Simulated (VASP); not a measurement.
Computed with PBEsol GGA, VASP's PBE PAW potentials (set 64) (plane waves; VASP 6.6.1).

A VASP calculation is set up with these files.

**INCAR**
```
# general
SYSTEM  =CsAu
PREC    =Accurate
ENCUT   =400
LREAL   =.False.
LASPH   =.True.

# electronic loop
EDIFF   =1E-8
NELM    =100
ALGO    =Normal
LMAXMIX =6

# smearing
ISMEAR  =0
SIGMA   =0.01

# functional
GGA     =PS

# ions
IBRION  =8
NSW     =1

# output
LWAVE   =.False.
LCHARG  =.False.

# other
LEPSILON=.True.
```

**KPOINTS**
```
Automatic mesh
0
Gamma
9 9 9
0 0 0
```

**POSCAR**
```
CsAu
1
    4.1710084231     0.0000000000     0.0000000000
    0.0000000000     4.1710084231     0.0000000000
    0.0000000000     0.0000000000     4.1710084231
Cs Au
1 1
Direct
  0.0000000000   0.0000000000   0.0000000000
  0.5000000000   0.5000000000   0.5000000000
```

POTCAR, in this order: Cs_sv Au (PBE.64 set). Program: vasp_std.

What VASP printed:

**OSZICAR**
```
...
 Linear response to external field (no local field effect), progress :
  Direction:   3
       N       E                     dE             d eps       ncg     rms          rms(c)
RMM:   1    -0.793517765246E+00   -0.79352E+00   -0.25179E+00  1920   0.400E+00
RMM:   2    -0.813949279815E+00   -0.20432E-01   -0.19421E-02  1623   0.674E-01
RMM:   3    -0.814013324641E+00   -0.64045E-04   -0.68496E-04  1612   0.788E-02
RMM:   4    -0.814013139490E+00    0.18515E-06   -0.37629E-05  1646   0.136E-02
RMM:   5    -0.814012845986E+00    0.29350E-06   -0.16316E-06  1632   0.236E-03
RMM:   6    -0.814012838634E+00    0.73517E-08   -0.11018E-07  1303   0.502E-04
RMM:   7    -0.814012837466E+00    0.11684E-08   -0.74312E-09   863   0.119E-04
 Linear response to external field, progress :
  Direction:   1
       N       E                     dE             d eps       ncg     rms          rms(c)
RMM:   1    -0.125685740846E+01   -0.12569E+01   -0.46878E+00  4187   0.429E+00
RMM:   2    -0.127714380559E+01   -0.20286E-01   -0.34114E-02  3470   0.772E-01    0.212E+00
RMM:   3    -0.105106672343E+01    0.22608E+00   -0.38462E-01  3123   0.341E+00    0.813E-01
RMM:   4    -0.108879831578E+01   -0.37732E-01   -0.10922E-01  3345   0.175E+00    0.311E-01
RMM:   5    -0.112223727843E+01   -0.33439E-01   -0.54011E-03  3418   0.552E-01    0.564E-02
RMM:   6    -0.112835921369E+01   -0.61219E-02   -0.95156E-04  3439   0.163E-01    0.323E-02
RMM:   7    -0.113053173989E+01   -0.21725E-02   -0.16253E-04  3430   0.806E-02    0.919E-03
RMM:   8    -0.113091156590E+01   -0.37983E-03   -0.69637E-06  3515   0.178E-02    0.308E-03
RMM:   9    -0.113091604670E+01   -0.44808E-05   -0.18023E-06  3538   0.829E-03    0.682E-04
RMM:  10    -0.113093032352E+01   -0.14277E-04   -0.39992E-08  3594   0.145E-03    0.218E-04
RMM:  11    -0.113092107850E+01    0.92450E-05    0.13945E-08  3561   0.636E-04    0.439E-05
RMM:  12    -0.113091822054E+01    0.28580E-05    0.15291E-07  2536   0.969E-05    0.170E-05
RMM:  13    -0.113091828268E+01   -0.62133E-07    0.34498E-08  2062   0.712E-05    0.380E-06
 Linear response to external field, progress :
  Direction:   2
       N       E                     dE             d eps       ncg     rms          rms(c)
RMM:   1    -0.125668137969E+01   -0.12567E+01   -0.46861E+00  4188   0.429E+00
RMM:   2    -0.127714196716E+01   -0.20461E-01   -0.34123E-02  3478   0.772E-01    0.212E+00
RMM:   3    -0.105102310981E+01    0.22612E+00   -0.38491E-01  3128   0.341E+00    0.813E-01
RMM:   4    -0.108881836116E+01   -0.37795E-01   -0.10955E-01  3348   0.175E+00    0.311E-01
RMM:   5    -0.112221800309E+01   -0.33400E-01   -0.54269E-03  3418   0.553E-01    0.566E-02
RMM:   6    -0.112838157497E+01   -0.61636E-02   -0.97469E-04  3450   0.164E-01    0.325E-02
RMM:   7    -0.113051958634E+01   -0.21380E-02   -0.16698E-04  3433   0.813E-02    0.925E-03
RMM:   8    -0.113091002505E+01   -0.39044E-03   -0.71527E-06  3518   0.179E-02    0.311E-03
RMM:   9    -0.113091581290E+01   -0.57879E-05   -0.18586E-06  3531   0.838E-03    0.686E-04
RMM:  10    -0.113092989605E+01   -0.14083E-04   -0.50978E-08  3584   0.145E-03    0.222E-04
RMM:  11    -0.113092067380E+01    0.92222E-05   -0.23845E-08  3577   0.645E-04    0.440E-05
RMM:  12    -0.113091777033E+01    0.29035E-05   -0.59133E-08  2544   0.978E-05    0.173E-05
RMM:  13    -0.113091782486E+01   -0.54527E-07    0.33425E-09  2040   0.717E-05    0.390E-06
 Linear response to external field, progress :
  Direction:   3
       N       E                     dE             d eps       ncg     rms          rms(c)
RMM:   1    -0.125671595396E+01   -0.12567E+01   -0.46864E+00  4183   0.429E+00
RMM:   2    -0.127714348070E+01   -0.20428E-01   -0.34127E-02  3475   0.773E-01    0.212E+00
RMM:   3    -0.105098595233E+01    0.22616E+00   -0.38452E-01  3118   0.341E+00    0.813E-01
RMM:   4    -0.108882031362E+01   -0.37834E-01   -0.10973E-01  3347   0.175E+00    0.311E-01
RMM:   5    -0.112222774169E+01   -0.33407E-01   -0.54450E-03  3415   0.554E-01    0.566E-02
RMM:   6    -0.112835750968E+01   -0.61298E-02   -0.97086E-04  3440   0.164E-01    0.325E-02
RMM:   7    -0.113052405575E+01   -0.21665E-02   -0.16549E-04  3425   0.812E-02    0.922E-03
RMM:   8    -0.113090971929E+01   -0.38566E-03   -0.70144E-06  3514   0.178E-02    0.313E-03
RMM:   9    -0.113091587505E+01   -0.61558E-05   -0.18710E-06  3531   0.841E-03    0.683E-04
RMM:  10    -0.113093028444E+01   -0.14409E-04   -0.56557E-08  3570   0.144E-03    0.225E-04
RMM:  11    -0.113092112147E+01    0.91630E-05   -0.15961E-08  3566   0.650E-04    0.441E-05
RMM:  12    -0.113091820820E+01    0.29133E-05    0.37175E-08  2536   0.982E-05    0.171E-05
RMM:  13    -0.113091825647E+01   -0.48263E-07   -0.47622E-09  2014   0.707E-05    0.399E-06
 Linear response DOF=           2
 Linear response progress:
  Degree of freedom:   1/  2
       N       E                     dE             d eps       ncg     rms          rms(c)
RMM:   1    -0.180377079542E+00   -0.18038E+00    0.12231E-01  4175   0.180E+00
RMM:   2    -0.183416666593E+00   -0.30396E-02   -0.24425E-03  3249   0.299E-01    0.178E-02
RMM:   3    -0.183422294061E+00   -0.56275E-05   -0.63225E-05  3432   0.533E-02    0.672E-03
RMM:   4    -0.183356489052E+00    0.65805E-04   -0.10036E-05  3507   0.202E-02    0.254E-03
RMM:   5    -0.183320253772E+00    0.36235E-04   -0.46236E-07  3574   0.496E-03    0.592E-04
RMM:   6    -0.183313616611E+00    0.66372E-05   -0.41323E-08  3637   0.136E-03    0.181E-04
RMM:   7    -0.183313472432E+00    0.14418E-06   -0.29405E-09  3485   0.375E-04    0.555E-05
RMM:   8    -0.183312996889E+00    0.47554E-06    0.23704E-10  3683   0.123E-04    0.192E-05
RMM:   9    -0.183313029661E+00   -0.32772E-07    0.10236E-09  3612   0.401E-05    0.262E-06
RMM:  10    -0.183313038240E+00   -0.85789E-08   -0.20657E-10  3603   0.931E-06    0.710E-07
 Linear response progress:
  Degree of freedom:   2/  2
       N       E                     dE             d eps       ncg     rms          rms(c)
RMM:   1    -0.294983064173E+00   -0.29498E+00   -0.23085E-01  3584   0.345E+00
RMM:   2    -0.296253113984E+00   -0.12700E-02   -0.29246E-03  3205   0.371E-01    0.772E-02
RMM:   3    -0.296465942127E+00   -0.21283E-03   -0.16238E-04  3250   0.788E-02    0.412E-02
RMM:   4    -0.296915603376E+00   -0.44966E-03   -0.14296E-04  3401   0.709E-02    0.888E-03
RMM:   5    -0.296996908080E+00   -0.81305E-04   -0.11283E-05  3299   0.190E-02    0.353E-03
RMM:   6    -0.296999014210E+00   -0.21061E-05   -0.24923E-06  3368   0.923E-03    0.239E-03
RMM:   7    -0.296964148377E+00    0.34866E-04   -0.43623E-07  3424   0.409E-03    0.224E-04
RMM:   8    -0.296958794676E+00    0.53537E-05   -0.28755E-08  3480   0.107E-03    0.239E-04
RMM:   9    -0.296960487031E+00   -0.16924E-05   -0.37993E-09  3488   0.344E-04    0.824E-05
RMM:  10    -0.296961875882E+00   -0.13889E-05    0.97156E-10  3502   0.134E-04    0.462E-06
RMM:  11    -0.296961792739E+00    0.83143E-07    0.10268E-08  3632   0.207E-05    0.277E-06
RMM:  12    -0.296961815885E+00   -0.23146E-07    0.83747E-09  3316   0.953E-06    0.951E-07
RMM:  13    -0.296961792486E+00    0.23400E-07    0.12857E-09  2352   0.530E-06    0.179E-07
RMM:  14    -0.296961788150E+00    0.43353E-08   -0.37101E-10  1727   0.482E-06    0.527E-08
 Linear response finished
```

File OUTCAR:
```
------------------------ aborting loop because EDIFF is reached ----------------------------------------

 HEAD OF MICROSCOPIC STATIC DIELECTRIC TENSOR (INDEPENDENT PARTICLE, excluding Hartree and local field effects)
 ------------------------------------------------------
           7.370069    -0.000000     0.000000
          -0.000000     7.370069     0.000000
           0.000000     0.000000     7.370069
 ------------------------------------------------------

 MACROSCOPIC STATIC DIELECTRIC TENSOR (including local field effects in DFT)
 ------------------------------------------------------
           6.041229    -0.000000     0.000000
           0.000000     6.041229     0.000000
          -0.000000     0.000000     6.041229
 ------------------------------------------------------

 PIEZOELECTRIC TENSOR (including local field effects)  for field in x, y, z        (e  Angst)
          XX          YY          ZZ          XY          YZ          ZX
  --------------------------------------------------------------------------------
  x     0.00000     0.00000     0.00000     0.00000     0.00000     0.00000
  y     0.00000     0.00000     0.00000     0.00000     0.00000     0.00000
  z     0.00000     0.00000     0.00000     0.00000     0.00000     0.00000

 PIEZOELECTRIC TENSOR (including local field effects)  for field in x, y, z        (C/m^2)
          XX          YY          ZZ          XY          YZ          ZX
  --------------------------------------------------------------------------------
  x     0.00000     0.00000     0.00000     0.00000     0.00000     0.00000
  y     0.00000     0.00000     0.00000     0.00000     0.00000     0.00000
  z     0.00000     0.00000     0.00000     0.00000     0.00000     0.00000

 BORN EFFECTIVE CHARGES (including local field effects) (in |e|, cummulative output)
 ---------------------------------------------------------------------------------
 ion    1
    1     1.20129    -0.00000     0.00000
    2     0.00000     1.20129    -0.00000
    3    -0.00000    -0.00000     1.20129
 ion    2
    1    -1.20129     0.00000    -0.00000
    2    -0.00000    -1.20129     0.00000
    3     0.00000     0.00000    -1.20129

   1 f  =    1.780785 THz    11.189004 2PiTHz   59.400605 cm-1     7.364733 meV
             X         Y         Z           dx          dy          dz
      0.000000  0.000000  0.000000     0.769103    0.000000    0.000000
      2.085504  2.085504  2.085504    -0.639125   -0.000000    0.000000

   2 f  =    1.780785 THz    11.189004 2PiTHz   59.400605 cm-1     7.364733 meV
             X         Y         Z           dx          dy          dz
      0.000000  0.000000  0.000000    -0.000000    0.769103   -0.000000
      2.085504  2.085504  2.085504     0.000000   -0.639125   -0.000000

   3 f  =    1.780785 THz    11.189004 2PiTHz   59.400605 cm-1     7.364733 meV
             X         Y         Z           dx          dy          dz
      0.000000  0.000000  0.000000     0.000000    0.000000    0.769103
      2.085504  2.085504  2.085504    -0.000000    0.000000   -0.639125

   4 f/i=    0.010136 THz     0.063685 2PiTHz    0.338093 cm-1     0.041918 meV
             X         Y         Z           dx          dy          dz
      0.000000  0.000000  0.000000    -0.326892    0.529546    0.145610
      2.085504  2.085504  2.085504    -0.393372    0.637240    0.175222

   5 f/i=    0.010136 THz     0.063685 2PiTHz    0.338093 cm-1     0.041918 meV
             X         Y         Z           dx          dy          dz
      0.000000  0.000000  0.000000     0.548936    0.309774    0.105782
      2.085504  2.085504  2.085504     0.660572    0.372773    0.127295

   6 f/i=    0.010136 THz     0.063685 2PiTHz    0.338093 cm-1     0.041918 meV
             X         Y         Z           dx          dy          dz
      0.000000  0.000000  0.000000    -0.017071   -0.179167    0.613260
      2.085504  2.085504  2.085504    -0.020542   -0.215604    0.737979

 MACROSCOPIC STATIC DIELECTRIC TENSOR IONIC CONTRIBUTION
 ------------------------------------------------------
           3.486975    -0.000000    -0.000000
          -0.000000     3.486975    -0.000000
          -0.000000    -0.000000     3.486975
 ------------------------------------------------------

 ELASTIC MODULI CONTR FROM IONIC RELAXATION (kBar)
 Direction    XX          YY          ZZ          XY          YZ          ZX
 --------------------------------------------------------------------------------
 XX           0.0000      0.0000      0.0000      0.0000      0.0000      0.0000
 YY           0.0000      0.0000      0.0000      0.0000      0.0000      0.0000
 ZZ           0.0000      0.0000      0.0000      0.0000      0.0000      0.0000
 XY           0.0000      0.0000      0.0000      0.0000      0.0000      0.0000
 YZ           0.0000      0.0000      0.0000      0.0000      0.0000      0.0000
 ZX           0.0000      0.0000      0.0000      0.0000      0.0000      0.0000
 --------------------------------------------------------------------------------

 PIEZOELECTRIC TENSOR IONIC CONTR  for field in x, y, z        (C/m^2)
          XX          YY          ZZ          XY          YZ          ZX
  --------------------------------------------------------------------------------
  x     0.00000     0.00000     0.00000     0.00000     0.00000     0.00000
  y     0.00000     0.00000     0.00000     0.00000     0.00000     0.00000
  z     0.00000     0.00000     0.00000     0.00000     0.00000     0.00000
```
(Selected blocks of OUTCAR.)

The dielectric response may not be converged in the k-mesh; for small gaps it tends to come out too large.

The structure comes from a computed database's CsAu entry (Pm-3m); how it stands against other phases isn't given here. It was relaxed first, which changed the volume by -8 %.
